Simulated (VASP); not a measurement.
**GaSb (F-43m) under uniaxial stress along [111]**

Strain engineering needs slopes: what does uniaxial stress along [111] do to the lattice and the band edges of GaSb?

Method: PBEsol; plane waves and PAW (Ga_d, Sb), in the first sound run; inputs show where later runs differ, in VASP 6.6.1.

Most raw output is cut from this account.

## 1. The starting structure

Symmetry: F-43m, No. 216, cubic system. The conventional cell has a = 6.096 Å, b = 6.096 Å, c = 6.096 Å, α = 90.00°, β = 90.00°, γ = 90.00°. Ga has 4 Sb at 2.64 Å nearest. Nearest to Sb lie 4 Ga at 2.64 Å. Farther neighbours are not listed.

## 2. Relax the crystal, PBEsol

The series starts from the cell that this level prefers, so that zero strain is near zero stress.

Level: PBEsol; plane waves and PAW (Ga_d, Sb).

File INCAR:

```
SYSTEM = GaSb
PREC = Accurate
ENCUT = 450
EDIFF = 1E-07
NELM = 120
ISMEAR = 0
SIGMA = 0.02
LREAL = .FALSE.
ALGO = Normal
GGA = PS
NBANDS = 15
LASPH = .TRUE.
LORBIT = 11
LWAVE = .FALSE.
LCHARG = .FALSE.
KPAR = 16
IBRION = 2
NSW = 40
ISIF = 3
EDIFFG = -0.005
POTIM = 0.4
```

File POSCAR:

```
GaSb
1.0
    0.0000000000      3.0480000000      3.0480000000
    3.0480000000      0.0000000000      3.0480000000
    3.0480000000      3.0480000000      0.0000000000
Ga Sb
1 1
Direct
    0.0000000000      0.0000000000      0.0000000000
    0.2500000000      0.2500000000      0.2500000000
```

File KPOINTS:

```
Automatic mesh
0
Gamma
9 9 9
0 0 0
```

PAW data sets: Ga_d and Sb (PBE family, release 64).

On the command line:

```
$ mpirun -np 16 vasp_std
```

Wall time 17 s (16 MPI ranks of AMD EPYC 7R43, shared host); peak memory 2.7 GiB; 4.2 min of CPU time.

Numbers from this step:

- energy(sigma→0) of the program: -8.1508 eV
- stress, compression positive: 0.00 along [111], 0.00 across it (mean), GPa
- volume: 57.095 Å³
- ionic steps: 2

## 3. Strain across the axis, PBEsol

One member in full: the axis is strained by 1 %, and the two directions across it are strained alike until their mean stress is under 0.012 GPa or five steps are spent.

Level: PBEsol; plane waves and PAW (Ga_d, Sb); cell typed or built by script.

INCAR: that of step 2 with these lines changed.

```diff
@@ -15,7 +15,7 @@
 LCHARG = .FALSE.
-KPAR = 16
-IBRION = 2
-NSW = 40
-ISIF = 3
-EDIFFG = -0.005
-POTIM = 0.4
+KPAR = 4
+IBRION = 1
+NSW = 25
+ISIF = 2
+EDIFFG = -0.004
+POTIM = 0.3
```

File POSCAR:

```
GaSb
1.0
    0.0240425200      3.0747938560      3.0747938560
    3.0747938560      0.0240425200      3.0747938560
    3.0747938560      3.0747938560      0.0240425200
Ga Sb
1 1
Direct
    0.0000000000      0.0000000000      0.0000000000
    0.2500000000      0.2500000000      0.2500000000
```

KPOINTS is that of step 2.

On the command line:

```
$ mpirun -np 4 vasp_std
```

The job ended after 73 s (4 MPI ranks; peak memory 0.73 GiB).

This run gave:

| Quantity | Value |
| --- | --- |
| energy(sigma→0) of the program | -8.1496 eV |
| stress, compression positive | -0.91 along [111], 0.00 across it (mean), GPa |
| ionic steps | 4 |

## 4. Band edges, HSE06

Short lines in KPOINTS_OPT sample the zone centre along and across the axis, for masses, and the other valleys.

Level: HSE06; plane waves and PAW (Ga_d, Sb); cell typed or built by script.

File INCAR:

```
SYSTEM = GaSb
PREC = Accurate
ENCUT = 450
EDIFF = 1E-06
NELM = 100
ISMEAR = 0
SIGMA = 0.02
LREAL = .FALSE.
ALGO = Normal
LHFCALC = .TRUE.
AEXX = 0.25
GGA = PE
HFSCREEN = 0.2
LASPH = .TRUE.
NBANDS = 14
PRECFOCK = Fast
LWAVE = .FALSE.
LCHARG = .FALSE.
KPAR = 4
```

File POSCAR:

```
GaSb
1.0
    0.0240425200      3.0747938560      3.0747938560
    3.0747938560      0.0240425200      3.0747938560
    3.0747938560      3.0747938560      0.0240425200
Ga Sb
1 1
Direct
    0.0005742064      0.0005742064      0.0005742064
    0.2494257936      0.2494257936      0.2494257936
```

File KPOINTS:

```
Automatic mesh
0
Gamma
4 4 4
0 0 0
```

File KPOINTS_OPT:

```
Line mode
6
Line-mode
Reciprocal
  0.00000000   0.00000000   0.00000000
  0.02836417   0.02836417   0.02836417

  0.00000000   0.00000000   0.00000000
 -0.01716651   0.01716651  -0.00000000

  0.31000000   0.31000000   0.00000000
  0.50000000   0.50000000   0.00000000

  0.00000000   0.31000000   0.31000000
  0.00000000   0.50000000   0.50000000

  0.45000000   0.45000000   0.45000000
  0.50000000   0.50000000   0.50000000

  0.45000000   0.00000000   0.00000000
  0.50000000   0.00000000   0.00000000

  0.42500000   0.42500000   0.00000000
  0.42519132   0.44946843   0.02446843

  0.50000000   0.50000000   0.50000000
  0.48283349   0.51716651   0.50000000
```

On the command line:

```
$ mpirun -np 4 vasp_std
```

Wall time 11 min (4 MPI ranks); peak memory 1 GiB.

Read from the output:

* energy(sigma→0) of the program: -8.8080 eV

## 5. The whole series

Hybrid runs start from orbitals of a short PBEsol run, not shown.

The other members went through these steps as far as the tables show, with the same cutoff and, step by step, the same mesh; 34 runs are not shown, of which 1 ended short or failed. The session took 6.3 core hours (wall time by ranks) on a shared machine.

| strain along the axis (%) | strain across the axis (%) | stress along the axis, tension positive (GPa) | energy above the unstrained row (meV/atom) |
| --- | --- | --- | --- |
| -2.000 | 0.433 | -1.866 | 3.381 |
| -1.500 | 0.324 | -1.383 | 1.884 |
| -1.000 | 0.216 | -0.912 | 0.837 |
| -0.500 | 0.109 | -0.436 | 0.212 |
| 0 | 0.000 | 0.002 | 0.000 |
| 0.500 | -0.090 | 0.439 | 0.149 |
| 1.000 | -0.180 | 0.905 | 0.709 |
| 1.500 | -0.270 | 1.372 | 1.680 |
| 2.000 | -0.360 | 1.831 | 3.065 |

Slopes at zero strain, from cubics through all rows: strain ratio -0.198, stress over strain 90 GPa.

Band edges at HSE06, counted from the valence-band top at Γ, with one row partly withheld:

| strain along the axis (%) | gap (eV) | conduction band at Γ (eV) | Δ or X valley along z (eV) | Δ or X valley along x (eV) | L valley along [111] (eV) | L valley along [-111] (eV) | second valence level below the top (eV) | third valence level below the top (eV) |
| --- | --- | --- | --- | --- | --- | --- | --- | --- |
| -2.000 | 0.777 | 0.886 | 1.312 | 1.312 | 0.777 | 1.104 | 0.201 | 0.201 |
| -1.500 | 0.863 | 0.901 | 1.358 | 1.358 | 0.864 | 1.108 | 0.152 | 0.152 |
| -1.000 | 0.916 | 0.916 | 1.402 | 1.402 | 0.952 | 1.114 | 0.101 | 0.101 |
| -0.500 | 0.929 | 0.929 | 1.442 | 1.442 | ? | 1.120 | 0.051 | 0.051 |
| 0 | 0.940 | 0.940 | 1.481 | 1.481 | 1.126 | 1.126 | 0.000 | 0.000 |
| 1.000 | 0.850 | 0.850 | 1.451 | 1.451 | 1.192 | 1.036 | 0.000 | 0.101 |
| 1.500 | 0.803 | 0.803 | 1.433 | 1.433 | 1.224 | 0.993 | 0.000 | 0.149 |
| 2.000 | 0.755 | 0.755 | 1.413 | 1.413 | 1.256 | 0.949 | 0.000 | 0.198 |

Conduction masses, in electron masses:

| strain along the axis (%) | conduction mass at Γ, along the axis | conduction mass at Γ, across it | L [111] mass, longitudinal | L [111] mass, transverse along [1-10] |
| --- | --- | --- | --- | --- |
| -2.000 | 0.052 | 0.046 | 1.529 | 0.091 |
| -1.500 | 0.050 | 0.046 | 1.556 | 0.092 |
| -1.000 | 0.048 | 0.045 | 1.559 | 0.092 |
| -0.500 | 0.046 | 0.045 | 1.571 | 0.093 |
| 0 | 0.044 | 0.044 | 1.602 | 0.093 |
| 1.000 | 0.041 | 0.043 | 1.608 | 0.094 |
| 1.500 | 0.040 | 0.042 | 1.626 | 0.095 |
| 2.000 | 0.038 | 0.041 | 1.632 | 0.095 |

## 6. Fit and prediction

The quantity to fit is the splitting of the L valleys ([111] less [-111]) at HSE06: -0.327, -0.245, -0.162, 0.000, 0.156, 0.232, 0.307 eV in the rows shown.

A least-squares parabola through the 7 rows shown, with d the strain along the axis less the strain across it, in %: E = − 9.64e-4 d² + 0.1324 d + 2.77e-4 (eV), r.m.s. residual 3.3e-4 eV.

For the withheld row, d = -0.6087, the fit gives -0.0807 eV.

## 7. Prediction against calculation

The calculation gives -0.0811 eV, so the prediction is 0.0004 eV too high.

The splitting is Ξu times 8/9 of d, with d as a fraction, so the linear term gives Ξu = 14.9 eV.

## 8. Summary of results

| Quantity | Value |
| --- | --- |
| Poisson ratio | 0.198 |
| Young's modulus along the axis | 90 GPa |
| gap of the unstrained cell, HSE06 | 0.94 eV |
| shear deformation potential Ξu of the L valleys | 14.9 eV |
| error of the predicted row | 0.4 meV |

What this shows: As a check, the curvature of the energy gives 87 GPa for the same modulus (energy per volume = E/2 × strain²), 3 % from the slope of the stress. At HSE06 the lowest conduction valley is in turn L, Γ from the first row to the last, and the gap runs between 0.75 and 0.94 eV. The gap at PBEsol is under 0.05 eV in some or all rows and is left out; the elastic columns come from such cells and can be uneven. Hole masses are left out throughout, since the top bands are degenerate or cross in many series; of conduction masses, those of the Γ, L and (for Si and Ge under (001) strain) Δ valleys are kept where they change by under an eighth between rows. HSE06 ran on a coarser mesh than the semilocal levels. Spin-orbit coupling is left out at HSE06, so the valence splittings there lack it. Δ or X levels are the lowest on their line, refined by a parabola unless they lie at X; the gap is read from all points sampled and can differ from the lowest valley by some meV, or by tens of meV where strain moves the valence top off Γ. Temperature, zero-point motion and excitons are left out.

[Lines on the potential files, build, host, timing and source positions are cut from VASP's logs without a mark.]

[Logs are printed without paths, hosts, clocks, repeated set-up lines and the standing remarks that a program may print on its own settings, such as how far it seeks lower states.]

[Hosts, paths, dates, database ids (printed as entryN), source tags and the programs' standing remarks are cut or masked in the printed files.]

[In band tables of VASP the shares of atoms and orbitals are scaled to a sum of 1 inside the atoms' spheres.]
